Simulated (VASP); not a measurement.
# RbNaH2S2 (Pm) in VASP: further runs

RbNaH2S2 is run at these levels: LDA, PBEsol; tasks: single point.

Program: VASP 6.6.1. These are calculated values, not measurements. Logs are shortened: lines on timing, memory, paths and dates and some standing lists are left out, and cuts for length are marked.

### Step 1. The cell of the first run

The structure is monoclinic, space group Pm (No. 6). Conventional cell: a = 3.758 Å, b = 5.387 Å, c = 6.075 Å, α = 90.00°, β = 105.33°, γ = 90.00°. Na (site symmetry m) has 6 H at 2.63 to 3.34 Å and 4 S at 2.77 to 3.21 Å within 3.5 Å. Rb (site symmetry m) has 4 H at 2.88 to 3.12 Å and 7 S at 3.19 to 3.34 Å and 2 Rb at 3.76 Å within 3.8 Å. Within 1.8 Å of H (site symmetry m) lie 1 S at 1.37 Å. Within 1.8 Å of H (site symmetry m) lie 1 S at 1.37 Å. Within 1.8 Å of S (site symmetry m) lie 1 H at 1.37 Å. Within 1.8 Å of S (site symmetry m) lie 1 H at 1.37 Å.

### Step 2. Single point, LDA

INCAR

```
  ALGO = Normal
  EDIFF = 1E-7
  ENCUT = 520
  ISIF = 2
  ISMEAR = 0
  LASPH = T
  LCHARG = F
  LREAL = F
  LWAVE = F
  NBANDS = 24
  NELM = 80
  PREC = Accurate
  SIGMA = 0.01
```

KPOINTS

```
k-points
0
Gamma
  4 4 6
```

POSCAR

```
RbNaH2S2
1.0
    5.3867553020      0.0000000000      0.0000000000
    0.0000000000      6.0746748640      0.0000000000
    0.0000000000     -0.9936527330      3.6242251770
Na Rb H S
1 1 2 2
Direct
    0.2500000000      0.7397244365      0.0935237943
    0.7500000000      0.2036712946      0.6547398325
    0.2500000000      0.3517229513      0.5755959057
    0.7500000000      0.6759789044      0.5498719407
    0.2500000000      0.2810032665      0.1988226326
    0.7500000000      0.7478991467      0.9274458943
```

Potentials or basis: VASP PAW LDA potentials, release 64 (Na_pv, Rb_sv, H, S).

Run with:

```bash
$ cat potpaw_LDA.64/Na_pv/POTCAR potpaw_LDA.64/Rb_sv/POTCAR potpaw_LDA.64/H/POTCAR potpaw_LDA.64/S/POTCAR > POTCAR
$ mpirun -np 1 vasp_std > vasp.out
```

OUTCAR:

```text
EDIFF = 1E-7
   ENCUT = 520
   ISIF = 2
   ISMEAR = 0
   LASPH = T
   LREAL = F
   NELM = 80
   PREC = Accurate

 ion  position               nearest neighbor table
   1  0.250  0.740  0.094-   6 2.77   6 2.77   2 4.06   2 4.06   2 4.21   2 4.21
   2  0.750  0.204  0.655-   3 2.88   3 2.88   4 3.00   4 3.12   6 3.19   6 3.20   5 3.29   5 3.29
                             6 3.34   5 3.34   5 3.34   1 4.06   1 4.06   1 4.21   1 4.21
   3  0.250  0.352  0.576-   5 1.37   2 2.88   2 2.88
   4  0.750  0.676  0.550-   6 1.37   2 3.00   2 3.12
   5  0.250  0.281  0.199-   3 1.37   2 3.29   2 3.29   2 3.34   2 3.34
   6  0.750  0.748  0.927-   4 1.37   1 2.77   1 2.77   2 3.19   2 3.20   2 3.34

  LATTYP: Found a simple monoclinic cell.
 ALAT       =     3.7579720445
 B/A-ratio  =     1.4334208020
 C/A-ratio  =     1.6164768636
 COS(beta)  =    -0.2644119544

  Lattice vectors:

 A1 = (   0.0000000000,  -0.9936527330,   3.6242251770)
 A2 = (   5.3867553020,   0.0000000000,   0.0000000000)
 A3 = (   0.0000000000,   6.0746748640,   0.0000000000)

Analysis of symmetry for initial positions (statically):
=====================================================================
 Subroutine PRICEL returns:
 Original cell was already a primitive cell.

 Routine SETGRP: Setting up the symmetry group for a
 simple monoclinic supercell.

 Subroutine GETGRP returns: Found  2 space group operations
 (whereof  1 operations were pure point group operations)
 out of a pool of  4 trial point group operations.

The static configuration has the point symmetry C_1 .
 The point group associated with its full space group is C_1h.

Analysis of symmetry for dynamics (positions and initial velocities):
=====================================================================
 Subroutine PRICEL returns:
 Original cell was already a primitive cell.

 Routine SETGRP: Setting up the symmetry group for a
 simple monoclinic supercell.

 Subroutine GETGRP returns: Found  2 space group operations
 (whereof  1 operations were pure point group operations)
 out of a pool of  4 trial point group operations.

The dynamic configuration has the point symmetry C_1 .
 The point group associated with its full space group is C_1h.

 Subroutine INISYM returns: Found  2 space group operations
 (whereof  1 operations are pure point group operations),
 and found     1 'primitive' translations

----------------------------------------------------------------------------------------

                                     Primitive cell

  volume of cell :     118.5947

  direct lattice vectors                    reciprocal lattice vectors
     5.386755302  0.000000000  0.000000000     0.185640510  0.000000000  0.000000000
     0.000000000  6.074674864  0.000000000     0.000000000  0.164617864  0.045133231
     0.000000000 -0.993652733  3.624225177     0.000000000  0.000000000  0.275921046

  length of vectors
     5.386755302  6.074674864  3.757972045     0.185640510  0.170692852  0.275921046

  position of ions in fractional coordinates (direct lattice)
     0.250000000  0.739724436  0.093523794
     0.750000000  0.203671295  0.654739832
     0.250000000  0.351722951  0.575595906
     0.750000000  0.675978904  0.549871941
     0.250000000  0.281003267  0.198822633
     0.750000000  0.747899147  0.927445894

  ion indices of the primitive-cell ions
   primitive index   ion index
                 1           1
                 2           2
                 3           3
                 4           4
                 5           5
                 6           6

----------------------------------------------------------------------------------------

 KPOINTS: k-points

Automatic generation of k-mesh.
 Grid dimensions read from file:
 generate k-points for:    4    4    6

 Generating k-lattice:

  Cartesian coordinates                     Fractional coordinates (reciprocal lattice)
     0.046410127  0.000000000  0.000000000     0.250000000  0.000000000  0.000000000
     0.000000000  0.041154466  0.011283308     0.000000000  0.250000000  0.000000000
     0.000000000  0.000000000  0.045986841     0.000000000  0.000000000  0.166666667

  Length of vectors
     0.046410127  0.042673213  0.045986841

  Shift w.r.t. Gamma in fractional coordinates (k-lattice)
     0.000000000  0.000000000  0.000000000

 Subroutine IBZKPT returns following result:
 ===========================================

 Found     42 irreducible k-points:

 Following reciprocal coordinates:
            Coordinates               Weight
  0.000000  0.000000  0.000000      1.000000
  0.250000  0.000000  0.000000      2.000000
  0.500000  0.000000  0.000000      1.000000
  0.000000  0.250000  0.000000      2.000000
  0.250000  0.250000  0.000000      4.000000
  0.500000  0.250000  0.000000      2.000000
[... 16 lines left out ...]
  0.250000  0.000000  0.333333      4.000000
  0.500000  0.000000  0.333333      2.000000
 [... further k-points ...]
[... 33 lines left out ...]
   ISMEAR =     0;   SIGMA  =   0.01  broadening in eV -4-tet -1-fermi 0-gaus
   EFERMI_NEDOS =   21; number of points for ismear=-14 and -15
   IALGO  =     38    algorithm
   IMIX   =      4    mixing-type and parameters
     AMIX     =   0.40;   BMIX     =  1.00
     AMIX_MAG =   1.60;   BMIX_MAG =  1.00
  volume/ion in A,a.u.               =      19.77       133.39
  Fermi-wavevector in a.u.,A,eV,Ry     =   1.035365  1.956556 14.585179  1.071980
  Thomas-Fermi vector in A             =   2.169705
   LORBIT       =      0    0 simple, 1 ext, 2 COOP (PROOUT), +10 PAW based schemes
   GGA     = CA    functional components
   LHFCALC =     F    Hartree Fock is set to
   AEXX    =    0.0000 exact exchange contribution
   IVDW    =     0    specifies the selected vdW correction
   LEPSILON=     F    determine dielectric tensor
   LRPA    =     F    only Hartree local field effects (RPA)
 non-spin polarized calculation
 Gauss-broadening in eV      SIGMA  =   0.01
  energy-cutoff  :      520.00
  volume of cell :      118.59
 maximum number of plane-waves:      3210
   NGX = 21   NGY = 23   NGZ = 13

 number of electron      29.9999998 magnetization

 Free energy of the ion-electron system (eV)
  ---------------------------------------------------
  ext. energy  EPLUGINS =         0.00000000
  ---------------------------------------------------
  free energy    TOTEN  =       -23.07879594 eV

  energy without entropy =      -23.07879594  energy(sigma->0) =      -23.07879594

 E-fermi :   0.3276     XC(G=0):  -8.5363

 val. band max:        0.2736331771   @ k =   0.0000   0.0000   0.0000
 cond. band min:       2.8625491923   @ k =   0.0000   0.0000   0.0000
 fundamental gap:      2.5889160152
 Fermi energy:         0.3276389304

 k-point     1 :       0.0000    0.0000    0.0000
  band No.  band energies     occupation
      1     -24.8116      2.00000
      2     -22.4932      2.00000
      3     -22.4147      2.00000
      4     -22.4033      2.00000
      5     -11.6660      2.00000
      6     -11.3745      2.00000
[... 16 lines left out ...]
     23       8.9276      0.00000
     24       9.8832      0.00000

 k-point     2 :       0.2500    0.0000    0.0000
  band No.  band energies     occupation
      1     -24.8106      2.00000
      2     -22.4931      2.00000
      3     -22.4146      2.00000
      4     -22.4043      2.00000
      5     -11.6841      2.00000
      6     -11.4627      2.00000
[... 16 lines left out ...]
     23       9.3323      0.00000
     24       9.5061      0.00000

 k-point     3 :       0.5000    0.0000    0.0000
  band No.  band energies     occupation
      1     -24.8096      2.00000
      2     -22.4931      2.00000
      3     -22.4146      2.00000
      4     -22.4053      2.00000
      5     -11.7291      2.00000
      6     -11.5089      2.00000
[... 16 lines left out ...]
     23       9.3664      0.00000
     24       9.4900      0.00000
[... 514 lines left out ...]
 k-point    23 :       0.2500    0.0000    0.3333
  band No.  band energies     occupation
      1     -24.7657      2.00000
      2     -22.5047      2.00000
      3     -22.4148      2.00000
      4     -22.4028      2.00000
      5     -11.2870      2.00000
      6     -11.1251      2.00000
[... 16 lines left out ...]
     23       8.2883      0.00000
     24       9.0193      0.00000

 k-point    24 :       0.5000    0.0000    0.3333
  band No.  band energies     occupation
      1     -24.7650      2.00000
      2     -22.5047      2.00000
      3     -22.4148      2.00000
      4     -22.4037      2.00000
      5     -11.2291      2.00000
      6     -11.1829      2.00000
[... 16 lines left out ...]
     23       8.5435      0.00000
     24       8.9142      0.00000

 [... further k-points ...]

------------------------ aborting loop because EDIFF is reached ----------------------------------------

  FORCE on cell =-STRESS in cart. coord.  units (eV):
  Direction    XX          YY          ZZ          XY          YZ          ZX
  --------------------------------------------------------------------------------------
  -------------------------------------------------------------------------------------
  Total        0.0341336     -0.0080032     -0.2088025      0.0000000     -0.0154069      0.0000000
  in kB        0.4611339     -0.1081212     -2.8208555      0.0000000     -0.2081428      0.0000000
  external PRESSURE =      -0.8226143 kB  Pullay stress =       0.0000000 kB

 VOLUME and BASIS-vectors are now :
 -----------------------------------------------------------------------------
  energy-cutoff  :      520.00
  volume of cell :      118.59
      direct lattice vectors                 reciprocal lattice vectors
     5.386755302  0.000000000  0.000000000     0.185640510  0.000000000  0.000000000
     0.000000000  6.074674864  0.000000000     0.000000000  0.164617864  0.045133231
     0.000000000 -0.993652733  3.624225177     0.000000000  0.000000000  0.275921046

 POSITION                                       TOTAL-FORCE (eV/Angst)
 -----------------------------------------------------------------------------------
      1.34669      4.40066      0.33895         0.000000     -0.000332     -0.000226
      4.04007      0.58665      2.37292         0.000000     -0.001815     -0.004155
      1.34669      1.56466      2.08609         0.000000     -0.001974     -0.077266
      4.04007      3.55997      1.99286         0.000000      0.005624      0.071463
      1.34669      1.50944      0.72058         0.000000      0.001332      0.078615
      4.04007      3.62168      3.36127         0.000000     -0.002836     -0.068432
 -----------------------------------------------------------------------------------
    total drift:                               -0.000000      0.000194     -0.000518

  FREE ENERGIE OF THE ION-ELECTRON SYSTEM (eV)
  ---------------------------------------------------
  free  energy   TOTEN  =       -23.0787959362 eV

  energy  without entropy=      -23.0787959362  energy(sigma->0) =      -23.07879594
```

It took 57 s on 1 thread of Intel Xeon 6975P-C (Granite Rapids), shared host; peak memory 0.27 GiB.

What came out:

```yaml
Free_energy: -23.0788 eV
Pressure: -0.1 GPa
Largest_force: 0.079 eV/Å
Band_gap_on_the_k_mesh: 2.59 eV, direct
```

Forces in eV/Å, atoms in the order of the input:
```
Na   0.000  0.000  0.000
Rb   0.000 -0.002 -0.004
H    0.000 -0.002 -0.077
H    0.000  0.006  0.071
S    0.000  0.001  0.079
S    0.000 -0.003 -0.068
```

Stress tensor (GPa, compression positive):
```
 0.05  0.00  0.00
 0.00 -0.01 -0.02
 0.00 -0.02 -0.28
```

Levels at points of the mesh, in eV from the valence-band top:
```
           k point  band 11  band 12  band 13  band 14  band 15  band 16  band 17  band 18  band 19  band 20
(0.00, 0.00, 0.00)    -2.76    -1.32    -1.08    -0.15     0.00     2.59     3.43     4.62     4.95     5.52
(0.50, 0.00, 0.00)    -2.91    -1.66    -1.17    -0.88    -0.37     3.87     3.92     4.75     5.98     6.83
(0.00, 0.50, 0.00)    -2.93    -1.28    -1.14    -0.85    -0.38     3.21     3.98     4.74     5.53     6.98
(0.50, 0.50, 0.00)    -3.07    -2.02    -1.52    -0.28    -0.21     3.77     3.83     5.81     6.05     6.22
(0.00, 0.00, 0.50)    -5.04    -1.05    -0.98    -0.48    -0.18     4.51     5.21     5.79     6.03     7.14
(0.50, 0.00, 0.50)    -4.88    -1.14    -0.56    -0.50    -0.24     3.77     5.24     5.38     5.86     7.09
(0.00, 0.50, 0.50)    -5.05    -0.98    -0.87    -0.54    -0.50     3.98     5.31     5.72     6.87     7.14
(0.50, 0.50, 0.50)    -4.85    -1.32    -0.73    -0.48    -0.23     3.88     5.57     5.87     6.01     7.21
```

### Step 3. Single point, PBEsol

INCAR

```
PREC = Accurate ; ENCUT = 520
EDIFF = 1E-7 ; ISMEAR = 0
SIGMA = 0.01 ; LREAL = F
LASPH = T ; NELM = 80
ALGO = Normal ; ISIF = 2
LWAVE = F ; LCHARG = T
GGA = PS ; LELF = T
LVHAR = T ; NBANDS = 24
```

KPOINTS

```
regular mesh
0
Gamma
  4 6 4
```

POSCAR

```
RbNaH2S2
1.0
    6.0746748640      0.0000000000      0.0000000000
   -0.9936527330      3.6242251770      0.0000000000
    0.0000000000      0.0000000000      5.3867553020
Na Rb H S
1 1 2 2
Direct
    0.7397244365      0.0935237943      0.2500000000
    0.2036712946      0.6547398325      0.7500000000
    0.3517229513      0.5755959057      0.2500000000
    0.6759789044      0.5498719407      0.7500000000
    0.2810032665      0.1988226326      0.2500000000
    0.7478991467      0.9274458943      0.7500000000
```

Potentials or basis: VASP PAW PBE potentials, release 64 (Na_pv, Rb_sv, H, S).

Run with:

```bash
$ cat potpaw_PBE.64/Na_pv/POTCAR potpaw_PBE.64/Rb_sv/POTCAR potpaw_PBE.64/H/POTCAR potpaw_PBE.64/S/POTCAR > POTCAR
$ mpirun -np 1 vasp_std > vasp.out
```

Wall time 52 s (1 thread of Intel Xeon 6975P-C (Granite Rapids), shared host); peak memory 0.29 GiB.

The run converged. Its results:

* Free energy: -21.8769 eV
* Pressure: 1.4 GPa
* Largest force: 0.152 eV/Å
* Band gap on the k mesh: 2.77 eV, direct

Forces on the atoms (eV/Å):
```
Na   0.019  0.029  0.000
Rb  -0.005 -0.005  0.000
H    0.004 -0.129  0.000
H    0.002  0.125  0.000
S   -0.018  0.132  0.000
S   -0.002 -0.152  0.000
```

Stress tensor (GPa, compression positive):
```
 1.46 -0.10  0.00
-0.10  0.93  0.00
 0.00  0.00  1.68
```

Levels at points of the mesh, in eV from the valence-band top:
| k point | band 11 | band 12 | band 13 | band 14 | band 15 | band 16 | band 17 | band 18 | band 19 | band 20 |
| --- | --- | --- | --- | --- | --- | --- | --- | --- | --- | --- |
| (0.00, 0.00, 0.00) | -2.79 | -1.31 | -1.07 | -0.15 | 0.00 | 2.77 | 3.52 | 4.70 | 5.12 | 5.64 |
| (0.50, 0.00, 0.00) | -2.96 | -1.26 | -1.12 | -0.83 | -0.38 | 3.31 | 4.08 | 4.88 | 5.70 | 7.10 |
| (0.00, 0.50, 0.00) | -5.05 | -1.04 | -0.97 | -0.48 | -0.18 | 4.66 | 5.34 | 5.95 | 6.16 | 7.25 |
| (0.50, 0.50, 0.00) | -5.06 | -0.96 | -0.86 | -0.53 | -0.49 | 4.12 | 5.45 | 5.85 | 7.04 | 7.25 |
| (0.00, 0.00, 0.50) | -2.95 | -1.62 | -1.14 | -0.87 | -0.37 | 3.95 | 4.01 | 4.90 | 6.16 | 6.95 |
| (0.50, 0.00, 0.50) | -3.09 | -2.00 | -1.50 | -0.27 | -0.21 | 3.86 | 3.91 | 5.95 | 6.19 | 6.36 |
| (0.00, 0.50, 0.50) | -4.90 | -1.12 | -0.55 | -0.49 | -0.24 | 3.93 | 5.35 | 5.52 | 6.00 | 7.20 |
| (0.50, 0.50, 0.50) | -4.87 | -1.30 | -0.73 | -0.47 | -0.22 | 4.03 | 5.69 | 5.97 | 6.14 | 7.34 |

Caveat: the PAW data sets were made with another functional, which shifts forces and pressure a little. A k mesh can miss the band edges.

### Step 4. Single point, LDA

INCAR

```
SYSTEM = RbNaH2S2
PREC     = Accurate       ! precision mode
ENCUT    = 520            ! plane-wave cutoff, eV
EDIFF    = 1E-6           ! SCF threshold, eV
ISMEAR   = 0              ! smearing method
SIGMA    = 0.01           ! smearing width, eV
LREAL    = .False.        ! projectors in reciprocal space
LASPH    = .True.         ! aspherical terms in the spheres
NELM     = 60             ! most SCF steps
ALGO     = Normal         ! electronic algorithm
ISIF     = 2              ! what is computed and relaxed
LWAVE    = .False.        ! write WAVECAR
LCHARG   = .False.        ! write CHGCAR
GGA      = CA             ! functional
NBANDS   = 24             ! bands
```

KPOINTS

```
regular mesh
0
Gamma
  6 6 4
  0 0 0
```

POSCAR

```
RbNaH2S2
1.0
    3.7547810576      0.0000000000     -0.1548324692
    0.0000000000      5.3867553016      0.0000000000
   -1.3634772899      0.0000000000      5.9196794155
Na Rb H S
1 1 2 2
Direct
    0.0935237943      0.2500000000      0.7397244365
    0.6547398325      0.7500000000      0.2036712946
    0.5755959057      0.2500000000      0.3517229513
    0.5498719407      0.7500000000      0.6759789044
    0.1988226326      0.2500000000      0.2810032665
    0.9274458943      0.7500000000      0.7478991467
```

Potentials or basis: VASP PAW LDA potentials, release 64 (Na_pv, Rb_sv, H, S).

Run with:

```bash
$ cat potpaw_LDA.64/Na_pv/POTCAR potpaw_LDA.64/Rb_sv/POTCAR potpaw_LDA.64/H/POTCAR potpaw_LDA.64/S/POTCAR > POTCAR
$ mpirun -np 1 vasp_std > vasp.out
```

It took 74 s on 1 thread of Intel Xeon 6975P-C (Granite Rapids), shared host; peak memory 0.29 GiB.

The run converged. Its results:

| Item | Value |
| --- | --- |
| Free energy | -23.0789 eV |
| Pressure | -0.1 GPa |
| Largest force | 0.078 eV/Å |
| Band gap on the k mesh | 2.59 eV, direct |

Forces on the atoms (eV/Å):
```
Na   0.000  0.000  0.000
Rb  -0.004  0.000 -0.002
H   -0.074  0.000 -0.019
H    0.068  0.000  0.021
S    0.076  0.000  0.019
S   -0.066  0.000 -0.018
```

Stress tensor (GPa, compression positive):
```
-0.26  0.00 -0.08
 0.00  0.04  0.00
-0.08  0.00 -0.03
```

Levels at points of the mesh, in eV from the valence-band top:
| k point | band 13 | band 14 | band 15 | band 16 | band 17 | band 18 |
| --- | --- | --- | --- | --- | --- | --- |
| (0.00, 0.00, 0.00) | -1.08 | -0.15 | 0.00 | 2.59 | 3.43 | 4.62 |
| (0.50, 0.00, 0.00) | -0.98 | -0.48 | -0.18 | 4.51 | 5.21 | 5.79 |
| (0.00, 0.50, 0.00) | -1.17 | -0.88 | -0.37 | 3.87 | 3.92 | 4.75 |
| (0.50, 0.50, 0.00) | -0.56 | -0.50 | -0.24 | 3.77 | 5.24 | 5.38 |
| (0.00, 0.00, 0.50) | -1.14 | -0.85 | -0.38 | 3.21 | 3.98 | 4.74 |
| (0.50, 0.00, 0.50) | -0.87 | -0.54 | -0.50 | 3.98 | 5.31 | 5.72 |
| (0.00, 0.50, 0.50) | -1.52 | -0.28 | -0.21 | 3.77 | 3.83 | 5.81 |
| (0.50, 0.50, 0.50) | -0.73 | -0.48 | -0.23 | 3.88 | 5.57 | 5.87 |

A k mesh can miss the band edges. Expect the measured gap to be larger: semilocal functionals such as LDA lack the derivative discontinuity.

### Step 5. Summary

| level | potentials or basis | cell | k mesh | gap on the mesh (eV) | pressure (GPa) | largest force (eV/Å) |
| --- | --- | --- | --- | --- | --- | --- |
| LDA | VASP PAW LDA potentials, release 64 (Na_pv, Rb_sv, H, S) | a = 5.387, b = 6.075, c = 3.758 Å, angles 105.3, 90.0, 90.0°, 6 atoms | 4 × 4 × 6 | 2.59 | -0.1 | 0.08 |
| PBEsol | VASP PAW PBE potentials, release 64 (Na_pv, Rb_sv, H, S) | a = 6.075, b = 3.758, c = 5.387 Å, angles 90.0, 90.0, 105.3°, 6 atoms | 4 × 6 × 4 | 2.77 | 1.4 | 0.15 |
| LDA | VASP PAW LDA potentials, release 64 (Na_pv, Rb_sv, H, S) | a = 3.758, b = 5.387, c = 6.075 Å, angles 90.0, 105.3, 90.0°, 6 atoms | 6 × 6 × 4 | 2.59 | -0.1 | 0.08 |

Alike in all rows: task single point; no spin polarisation; cutoff (eV) 520; smearing gaussian 0.01 eV.

Caveats: the PAW data sets were made with another functional, which shifts forces and pressure a little (some runs).

Absolute energies hang on the potentials; compare differences alone.
